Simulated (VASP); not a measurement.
These are PW91 GGA, VASP's PBE PAW potentials (set 64) (plane waves; VASP) values and carry that method's errors.

VASP ran on this input.

File POSCAR:
```
Mg3Sb2
1
    2.3006104280    -3.9847743127     0.0000000000
    2.3006104280     3.9847743127     0.0000000000
    0.0000000000     0.0000000000     7.2653119295
Mg Sb
3 2
Direct
  0.0000000000   1.0000000000   1.0000000000
  0.3333330000   0.6666670000   0.6334185889
  0.6666670000   0.3333330000   0.3665814111
  0.3333330000   0.6666670000   0.2265564142
  0.6666670000   0.3333330000   0.7734435858
```

INCAR:
```
# general
SYSTEM =Mg3Sb2
PREC   =Accurate
ENCUT  =520
LREAL  =.FALSE.   # projection in real space or not
LASPH  =.TRUE.   # aspherical one-centre terms

# electronic loop
EDIFF  =1E-7
NELM   =100
ALGO   =Normal   # blocked Davidson
LMAXMIX=4   # l cut-off of mixed one-centre charges

# smearing
ISMEAR =0   # Gaussian
SIGMA  =0.05   # width (eV)

# functional
GGA    =91   # PW91

# ions
IBRION =2   # conjugate gradients
NSW    =30   # most ionic steps
ISIF   =4   # ions and shape, fixed volume
EDIFFG =-0.01

# output
LWAVE  =.FALSE.
LCHARG =.FALSE.
```

**KPOINTS**
```
Automatic mesh
0
Gamma
6 6 3
0 0 0
```

POTCAR, in this order: Mg Sb (PBE.64 set). Program: vasp_std.

Output of the run:

**OUTCAR**
```
 ion  position               nearest neighbor table
   1  0.000  0.000  0.000-   4 3.13   5 3.13   5 3.13   4 3.13   5 3.13   4 3.13
   2  0.333  0.667  0.633-   5 2.84   5 2.84   5 2.84   4 2.96   3 3.29   3 3.29   3 3.29
   3  0.667  0.333  0.367-   4 2.84   4 2.84   4 2.84   5 2.96   2 3.29   2 3.29   2 3.29
   4  0.333  0.667  0.227-   3 2.84   3 2.84   3 2.84   2 2.96   1 3.13   1 3.13   1 3.13
   5  0.667  0.333  0.773-   2 2.84   2 2.84   2 2.84   3 2.96   1 3.13   1 3.13   1 3.13
  LATTYP: Found a hexagonal cell.
 ALAT       =     4.6012209971
 C/A-ratio  =     1.5789965172
 Subroutine PRICEL returns:
 Original cell was already a primitive cell.
 Subroutine GETGRP returns: Found 12 space group operations
The static configuration has the point symmetry D_3d.
The dynamic configuration has the point symmetry D_3d.
 Subroutine INISYM returns: Found 12 space group operations
 Subroutine IBZKPT returns following result:
 Found     17 irreducible k-points:

 Following reciprocal coordinates:
            Coordinates               Weight
  0.000000  0.000000  0.000000      1.000000
  0.166667  0.000000  0.000000      6.000000
  0.333333  0.000000  0.000000      6.000000
  0.500000  0.000000  0.000000      3.000000
  0.166667  0.166667  0.000000      6.000000
  0.333333  0.166667  0.000000     12.000000
  0.333333  0.333333  0.000000      2.000000
  0.000000  0.000000  0.333333      2.000000
  0.166667  0.000000  0.333333      6.000000
  0.000000  0.166667  0.333333      6.000000
  0.333333  0.000000  0.333333      6.000000
  0.000000  0.333333  0.333333      6.000000
  0.500000  0.000000  0.333333      6.000000
  0.166667  0.166667  0.333333     12.000000
  0.333333  0.166667  0.333333     12.000000
 -0.166667  0.500000  0.333333     12.000000
  0.333333  0.333333  0.333333      4.000000
   k-points           NKPTS =     17   k-points in BZ     NKDIM =     17   number of bands    NBANDS=     12
   number of dos      NEDOS =    301   number of ions     NIONS =      5
   total plane-waves  NPLWV =  69984
...
```

File OSZICAR:
```
       N       E                     dE             d eps       ncg     rms          rms(c)
DAV:   1     0.490753971236E+02    0.49075E+02   -0.51802E+03   408   0.100E+03
DAV:   2    -0.112161287291E+02   -0.60292E+02   -0.55522E+02   520   0.137E+02
DAV:   3    -0.152403605849E+02   -0.40242E+01   -0.39292E+01   536   0.379E+01
DAV:   4    -0.153202980900E+02   -0.79938E-01   -0.79798E-01   484   0.559E+00
DAV:   5    -0.153215487022E+02   -0.12506E-02   -0.12504E-02   508   0.861E-01    0.449E+00
DAV:   6    -0.148164791715E+02    0.50507E+00   -0.72271E-01   460   0.393E+00    0.275E+00
DAV:   7    -0.147164461375E+02    0.10003E+00   -0.48752E-01   496   0.334E+00    0.104E+00
DAV:   8    -0.147156959901E+02    0.75015E-03   -0.22796E-02   452   0.948E-01    0.543E-02
DAV:   9    -0.147156759936E+02    0.19996E-04   -0.60474E-04   504   0.186E-01    0.284E-02
DAV:  10    -0.147157187102E+02   -0.42717E-04   -0.78772E-05   464   0.592E-02    0.103E-02
DAV:  11    -0.147157272950E+02   -0.85848E-05   -0.13112E-05   464   0.231E-02    0.524E-03
DAV:  12    -0.147157280531E+02   -0.75815E-06   -0.33338E-06   496   0.100E-02    0.262E-03
DAV:  13    -0.147157280987E+02   -0.45569E-07   -0.40577E-07   444   0.382E-03
   1 F= -.14715728E+02 E0= -.14715720E+02  d E =-.147157E+02
       N       E                     dE             d eps       ncg     rms          rms(c)
DAV:   1    -0.147159414150E+02   -0.21336E-03   -0.19540E-03   488   0.251E-01    0.239E-02
DAV:   2    -0.147159100258E+02    0.31389E-04   -0.88845E-05   472   0.610E-02    0.139E-02
DAV:   3    -0.147158939264E+02    0.16099E-04   -0.37227E-05   508   0.319E-02    0.249E-03
DAV:   4    -0.147158937394E+02    0.18702E-06   -0.34076E-06   448   0.111E-02    0.946E-04
DAV:   5    -0.147158937536E+02   -0.14195E-07   -0.18698E-07   412   0.283E-03
   2 F= -.14715894E+02 E0= -.14715888E+02  d E =-.165655E-03
       N       E                     dE             d eps       ncg     rms          rms(c)
DAV:   1    -0.147160943679E+02   -0.20063E-03   -0.43625E-03   480   0.375E-01    0.358E-02
DAV:   2    -0.147160237141E+02    0.70654E-04   -0.19839E-04   468   0.911E-02    0.208E-02
DAV:   3    -0.147159875369E+02    0.36177E-04   -0.83856E-05   508   0.479E-02    0.370E-03
DAV:   4    -0.147159871469E+02    0.39006E-06   -0.76206E-06   444   0.167E-02    0.141E-03
DAV:   5    -0.147159871854E+02   -0.38501E-07   -0.44175E-07   492   0.423E-03
   3 F= -.14715987E+02 E0= -.14715983E+02  d E =-.259087E-03
       N       E                     dE             d eps       ncg     rms          rms(c)
DAV:   1    -0.147160503284E+02   -0.63181E-04   -0.24870E-04   408   0.116E-01    0.367E-03
DAV:   2    -0.147160508528E+02   -0.52444E-06   -0.47822E-06   504   0.161E-02    0.169E-03
DAV:   3    -0.147160508745E+02   -0.21690E-07   -0.12955E-07   292   0.288E-03
   4 F= -.14716051E+02 E0= -.14716047E+02  d E =-.636891E-04
       N       E                     dE             d eps       ncg     rms          rms(c)
DAV:   1    -0.147161022543E+02   -0.51402E-04   -0.50018E-04   408   0.164E-01    0.528E-03
DAV:   2    -0.147161034393E+02   -0.11850E-05   -0.97205E-06   504   0.229E-02    0.250E-03
DAV:   3    -0.147161035558E+02   -0.11655E-06   -0.28931E-07   432   0.411E-03    0.128E-03
DAV:   4    -0.147161035823E+02   -0.26453E-07   -0.62308E-08   252   0.194E-03
   5 F= -.14716104E+02 E0= -.14716101E+02  d E =-.116397E-03
```

File OUTCAR:
```
------------------------ aborting loop because EDIFF is reached ----------------------------------------
  FORCE on cell =-STRESS in cart. coord.  units (eV):
  Direction    XX          YY          ZZ          XY          YZ          ZX
  --------------------------------------------------------------------------------------
  Total        0.0139908      0.0139908      0.0023021      0.0000000      0.0000000      0.0000000
  in kB        0.1682760      0.1682760      0.0276887      0.0000000      0.0000000      0.0000000
  external PRESSURE =       0.1214136 kB  Pullay stress =       0.0000000 kB
  volume of cell :      133.21
      direct lattice vectors                 reciprocal lattice vectors
     2.297750432 -3.979820654 -0.000000000     0.217604137 -0.125633802  0.000000000
     2.297750432  3.979820654  0.000000000     0.217604137  0.125633802 -0.000000000
    -0.000000000  0.000000000  7.283409363    -0.000000000 -0.000000000  0.137298338
 POSITION                                       TOTAL-FORCE (eV/Angst)
 -----------------------------------------------------------------------------------
      0.00000      0.00000      7.28341         0.000000     -0.000000      0.000000
      2.29775      1.32661      4.60691         0.000000     -0.000000     -0.006139
      2.29775     -1.32661      2.67650         0.000000     -0.000000      0.006139
      2.29775      1.32661      1.64821        -0.000000      0.000000     -0.000020
      2.29775     -1.32661      5.63520        -0.000000      0.000000      0.000020
 -----------------------------------------------------------------------------------
    total drift:                               -0.000000      0.000000      0.000000
  FREE ENERGIE OF THE ION-ELECTRON SYSTEM (eV)
  ---------------------------------------------------
  free  energy   TOTEN  =       -14.7161035823 eV

  energy  without entropy=      -14.7160975311  energy(sigma->0) =      -14.71610056

 reached required accuracy - stopping structural energy minimisation
```
(Selected blocks of OUTCAR.)

### CONTCAR
```
Mg3Sb2
   1.00000000000000
     2.2977504322412425   -3.9798206544178325   -0.0000000000000000
     2.2977504322412425    3.9798206544178325    0.0000000000000000
    -0.0000000000000000    0.0000000000000000    7.2834093632807599
  Mg              Sb
     3     2
Direct
     0.0000000000000000    0.0000000000000000    1.0000000000000000
     0.3333330000000032    0.6666669999999968    0.6325205604964707
     0.6666669999999968    0.3333330000000032    0.3674794395035295
     0.3333330000000032    0.6666669999999968    0.2262966041718678
     0.6666669999999968    0.3333330000000032    0.7737033958281322
```

### OUTCAR
```
 val. band max:        4.3027618525   @ k =   0.0000   0.0000   0.0000

 cond. band min:       4.5341979938   @ k =   0.5000   0.0000   0.3333


 Fermi energy:         4.4092415062

 k-point     1 :       0.0000    0.0000    0.0000
  band No.  band energies     occupation
      1      -5.8993      2.00000
      2      -4.6913      2.00000
      3      -0.5384      2.00000
      4       3.2366      2.00000
      5       3.2366      2.00000
      6       3.9219      2.00000
      7       3.9219      2.00000
      8       4.3028      1.99740
      9       5.3513      0.00000
     10       5.5291      0.00000
     11       7.3614      0.00000
     12       7.3614      0.00000

 k-point     2 :       0.1667    0.0000    0.0000
  band No.  band energies     occupation
      1      -5.7144      2.00000
      2      -4.5870      2.00000
      3      -0.3030      2.00000
      4       1.8639      2.00000
      5       2.6367      2.00000
      6       2.7978      2.00000
      7       3.8714      2.00000
      8       4.0341      2.00000
      9       5.9561      0.00000
     10       6.4592      0.00000
     11       7.2215      0.00000
     12       7.6635      0.00000

 k-point     3 :       0.3333    0.0000    0.0000
  band No.  band energies     occupation
      1      -5.2305      2.00000
      2      -4.4055      2.00000
      3       0.2161      2.00000
      4       0.4738      2.00000
      5       1.2134      2.00000
      6       2.2582      2.00000
      7       3.0768      2.00000
      8       3.5795      2.00000
      9       5.0237      0.00000
     10       6.4137      0.00000
     11       6.7538      0.00000
     12       7.3226      0.00000

 k-point     4 :       0.5000    0.0000    0.0000
  band No.  band energies     occupation
      1      -4.8291      2.00000
      2      -4.4199      2.00000
      3      -0.2940      2.00000
      4       0.5934      2.00000
      5       1.1206      2.00000
      6       2.0543      2.00000
...
```

Unless said otherwise, spin-orbit coupling is left out, though it shifts the bands of the heavy elements here.

The compound is Mg3Sb2 in the a-la2o3 structure. This run relaxes it. Symmetry was kept, so distortions that lower it aren't found.
